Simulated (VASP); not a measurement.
Output of a VASP run:

### OUTCAR
```
 ion  position               nearest neighbor table
   1  0.250  0.250  0.250-   3 3.14   3 3.14   3 3.14   3 3.14
   2  0.750  0.750  0.750-   3 3.14   3 3.14   3 3.14   3 3.14
   3  0.000  0.000  0.000-   1 3.14   2 3.14   2 3.14   2 3.14   2 3.14   1 3.14   1 3.14   1 3.14
  LATTYP: Found a face centered cubic cell.
 ALAT       =     7.2575811780
 Subroutine PRICEL returns:
 Original cell was already a primitive cell.
 Subroutine GETGRP returns: Found 48 space group operations
The static configuration has the point symmetry O_h .
The dynamic configuration has the point symmetry O_h .
 Subroutine INISYM returns: Found 48 space group operations
 Subroutine IBZKPT returns following result:
 Found     20 irreducible k-points:

 Following reciprocal coordinates:
            Coordinates               Weight
  0.000000  0.000000  0.000000      1.000000
  0.142857  0.000000  0.000000      8.000000
  0.285714  0.000000  0.000000      8.000000
  0.428571  0.000000  0.000000      8.000000
  0.142857  0.142857  0.000000      6.000000
  0.285714  0.142857  0.000000     24.000000
  0.428571  0.142857  0.000000     24.000000
 -0.428571  0.142857  0.000000     24.000000
 -0.285714  0.142857  0.000000     24.000000
 -0.142857  0.142857  0.000000     12.000000
  0.285714  0.285714  0.000000      6.000000
  0.428571  0.285714  0.000000     24.000000
 -0.428571  0.285714  0.000000     24.000000
 -0.285714  0.285714  0.000000     12.000000
  0.428571  0.428571  0.000000      6.000000
 -0.428571  0.428571  0.000000     12.000000
  0.428571  0.285714  0.142857     24.000000
 -0.428571  0.285714  0.142857     48.000000
 -0.428571  0.428571  0.142857     24.000000
 -0.285714  0.428571  0.142857     24.000000
 Subroutine IBZKPT_HF returns following result:
   k-points           NKPTS =     20   k-points in BZ     NKDIM =     20   number of bands    NBANDS=     42
   number of dos      NEDOS =   1001   number of ions     NIONS =      3
   total plane-waves  NPLWV =  46656
   dimension x,y,z NGX =    36 NGY =   36 NGZ =   36
   dimension x,y,z NGXF=    72 NGYF=   72 NGZF=   72
   ions per type =               2   1
   PREC   = accura    normal or accurate (medium, high low for compatibility)
   ISTART =      0    job   : 0-new  1-cont  2-samecut
   ICHARG =      2    charge: 1-file 2-atom 10-const
   ISPIN  =      1    spin polarized calculation?
   LNONCOLLINEAR =      F non collinear calculations
   LSORBIT =      F    spin-orbit coupling
   INIWAV =      1    electr: 0-lowe 1-rand  2-diag
   ENCUT  =  400.0 eV  29.40 Ry    5.42 a.u.   8.37  8.37  8.37*2*pi/ulx,y,z
   NELM   =    100;   NELMIN=  2; NELMDL= -5     # of ELM steps
   EDIFF  = 0.1E-06   stopping-criterion for ELM
   LREAL  =      F    real-space projection
   NLSPLINE    = F    spline interpolate recip. space projectors
   LMAXMIX     =    4 max onsite mixed and CHGCAR
   VOSKOWN=      0    Vosko Wilk Nusair interpolation
   EDIFFG = 0.1E-05   stopping-criterion for IOM
   NSW    =      0    number of steps for IOM
   NBLOCK =      1;   KBLOCK =      1    inner block; outer block
   IBRION =     -1    ionic relax: 0-MD 1-quasi-New 2-CG
   NFREE  =      0    steps in history (QN), initial steepest desc. (CG)
   ISIF   =      2    stress and relaxation
   ISYM   =      2    0-nonsym 1-usesym 2-fastsym
   TEIN   =    0.0    initial temperature
   TEBEG  =    0.0;   TEEND  =   0.0 temperature during run
   SMASS  =  -3.00    Nose mass-parameter (am)
   PSTRESS=    0.0 pullay stress
   NELECT =      20.0000    total number of electrons
   EFERMI =   0.00;   METHOD = LEGACY
   ISMEAR =     0;   SIGMA  =   0.01  broadening in eV -4-tet -1-fermi 0-gaus
   IALGO  =     38    algorithm
   LDIAG  =      T    sub-space diagonalisation (order eigenvalues)
   IMIX   =      4    mixing-type and parameters
     AMIX     =   0.40;   BMIX     =  1.00
     AMIX_MAG =   1.60;   BMIX_MAG =  1.00
     AMIN     =   0.10
   METAGGA = R2SCAN    functional components
   VOSKOWN =     0    Vosko Wilk Nusair interpolation
...
```

**OSZICAR**
```
       N       E                     dE             d eps       ncg     rms          rms(c)
DAV:   1     0.144897867603E+03    0.14490E+03   -0.69806E+03  1700   0.384E+02
DAV:   2    -0.222744347202E+02   -0.16717E+03   -0.15597E+03  1728   0.157E+02
DAV:   3    -0.374722018164E+02   -0.15198E+02   -0.14999E+02  2026   0.470E+01
DAV:   4    -0.377902911088E+02   -0.31809E+00   -0.31778E+00  2048   0.710E+00
DAV:   5    -0.377965647732E+02   -0.62737E-02   -0.62729E-02  2136   0.964E-01    0.284E+00
DAV:   6    -0.361749208298E+02    0.16216E+01   -0.31767E-01  1890   0.327E+00    0.229E+00
DAV:   7    -0.356209512003E+02    0.55397E+00   -0.20148E-01  2004   0.237E+00    0.124E+00
DAV:   8    -0.365062571776E+02   -0.88531E+00   -0.20033E-01  1772   0.150E+00    0.708E-01
DAV:   9    -0.360867640479E+02    0.41949E+00   -0.15484E-01  1710   0.167E+00    0.712E-01
DAV:  10    -0.359027795789E+02    0.18398E+00   -0.64961E-02  1688   0.989E-01    0.340E-01
DAV:  11    -0.359188841066E+02   -0.16105E-01   -0.12014E-02  1780   0.540E-01    0.188E-01
DAV:  12    -0.356262659985E+02    0.29262E+00   -0.13600E-01  1684   0.161E+00    0.246E-01
DAV:  13    -0.359213113207E+02   -0.29505E+00   -0.10106E-01  1682   0.133E+00    0.834E-02
DAV:  14    -0.359272679605E+02   -0.59566E-02   -0.24375E-03  1844   0.210E-01    0.161E-02
DAV:  15    -0.359270101637E+02    0.25780E-03   -0.47199E-04  1810   0.862E-02    0.273E-02
DAV:  16    -0.359272665360E+02   -0.25637E-03   -0.59761E-05  1788   0.239E-02    0.239E-02
DAV:  17    -0.359274187686E+02   -0.15223E-03   -0.92210E-05  1778   0.370E-02    0.144E-02
DAV:  18    -0.359272683539E+02    0.15041E-03   -0.23691E-05  1824   0.232E-02    0.235E-02
DAV:  19    -0.359272756727E+02   -0.73188E-05   -0.31663E-05  1730   0.280E-02    0.275E-02
DAV:  20    -0.359272812924E+02   -0.56197E-05   -0.43811E-06  1870   0.817E-03    0.215E-02
DAV:  21    -0.359272984606E+02   -0.17168E-04   -0.29119E-07  2030   0.286E-03    0.136E-02
DAV:  22    -0.359273270719E+02   -0.28611E-04   -0.29036E-06  1716   0.797E-03    0.588E-03
DAV:  23    -0.359273381326E+02   -0.11061E-04   -0.15281E-06  1742   0.570E-03    0.160E-03
DAV:  24    -0.359273411239E+02   -0.29912E-05   -0.26242E-07  1940   0.213E-03    0.108E-03
DAV:  25    -0.359273409604E+02    0.16348E-06   -0.77691E-08  1776   0.114E-03    0.127E-03
DAV:  26    -0.359273408198E+02    0.14062E-06   -0.11478E-09  1372   0.125E-04    0.114E-03
DAV:  27    -0.359273401619E+02    0.65787E-06   -0.20134E-09  1164   0.174E-04    0.255E-04
DAV:  28    -0.359273404976E+02   -0.33568E-06   -0.37874E-09  1234   0.321E-04    0.213E-04
DAV:  29    -0.359273403710E+02    0.12656E-06   -0.16454E-09  1144   0.211E-04    0.203E-04
DAV:  30    -0.359273402407E+02    0.13031E-06   -0.46695E-10   892   0.916E-05    0.163E-04
DAV:  31    -0.359273399202E+02    0.32048E-06   -0.15817E-10   888   0.764E-05    0.445E-05
DAV:  32    -0.359273398770E+02    0.43184E-07   -0.57509E-11   888   0.449E-05
   1 F= -.35927340E+02 E0= -.35927340E+02  d E =-.172414E-27
 imaginary and real dielectric function
```

File OUTCAR:
```
------------------------ aborting loop because EDIFF is reached ----------------------------------------
  FORCE on cell =-STRESS in cart. coord.  units (eV):
  Direction    XX          YY          ZZ          XY          YZ          ZX
  --------------------------------------------------------------------------------------
  Total       -0.0263582     -0.0263582     -0.0263582      0.0000000     -0.0000000      0.0000000
  in kB       -0.4418861     -0.4418861     -0.4418861      0.0000000     -0.0000000      0.0000000
  external PRESSURE =      -0.4418861 kB  Pullay stress =       0.0000000 kB
  volume of cell :       95.57
      direct lattice vectors                 reciprocal lattice vectors
     0.000000000  3.628790589  3.628790589    -0.137786953  0.137786953  0.137786953
     3.628790589  0.000000000  3.628790589     0.137786953 -0.137786953  0.137786953
     3.628790589  3.628790589  0.000000000     0.137786953  0.137786953 -0.137786953
 POSITION                                       TOTAL-FORCE (eV/Angst)
 -----------------------------------------------------------------------------------
      1.81440      1.81440      1.81440         0.000000      0.000000      0.000000
      5.44319      5.44319      5.44319        -0.000000     -0.000000     -0.000000
      0.00000      0.00000      0.00000        -0.000000      0.000000     -0.000000
 -----------------------------------------------------------------------------------
    total drift:                                0.000000      0.000000      0.000000
  FREE ENERGIE OF THE ION-ELECTRON SYSTEM (eV)
  ---------------------------------------------------
  free  energy   TOTEN  =       -35.9273398770 eV

  energy  without entropy=      -35.9273398770  energy(sigma->0) =      -35.92733988

 plasma frequency squared (from intraband transitions) (eV^2)
  --------------------------------------------------------------------------------------
       0.000       0.000       0.000
       0.000       0.000       0.000
       0.000       0.000       0.000

 plasma frequency squared (from interband transitions, int dw w eps(2)(w)) (eV^2)
  --------------------------------------------------------------------------------------
     154.783       0.000       0.000      -0.000       0.000       0.000
       0.000       0.000     154.783       0.000      -0.000      -0.000
       0.000      -0.000      -0.000       0.000     154.783       0.000
```
(Selected blocks of OUTCAR.)

File POSCAR:
```
Na2Te
1
   -0.0000000000     3.6287905890     3.6287905890
    3.6287905890     0.0000000000     3.6287905890
    3.6287905890     3.6287905890     0.0000000000
Na Te
2 1
Direct
  0.2500000000   0.2500000000   0.2500000000
  0.7500000000   0.7500000000   0.7500000000
  1.0000000000   1.0000000000   0.0000000000
```

Task: Write an INCAR and KPOINTS that could have produced this output.

Result: This is not unique; one that fits is the input of the run itself, r2SCAN meta-GGA, plane waves, VASP's PBE PAW potentials (set 64).

### INCAR
```
ALGO=Normal
CSHIFT=0.1
EDIFF=1E-7
ENCUT=400
ISMEAR=0
LASPH=.TRUE.
LCHARG=.FALSE.
LMAXMIX=4
LMIXTAU=.TRUE.
LOPTICS=.TRUE.
LPEAD=.TRUE.
LREAL=.FALSE.
LWAVE=.FALSE.
METAGGA=R2SCAN
NBANDS=42
NEDOS=1001
NELM=100
PREC=Accurate
SIGMA=0.01
SYSTEM=Na2Te
```

File KPOINTS:
```
Automatic mesh
0
Gamma
7 7 7
0 0 0
```

POTCAR, in this order: Na_pv Te (PBE.64 set). Program: vasp_std.

The dielectric response may not be converged in the k-mesh; for small gaps it tends to come out too large.

The structure comes from a computed database's Na2Te entry (Fm-3m); how it stands against other phases isn't given here. It was relaxed first.
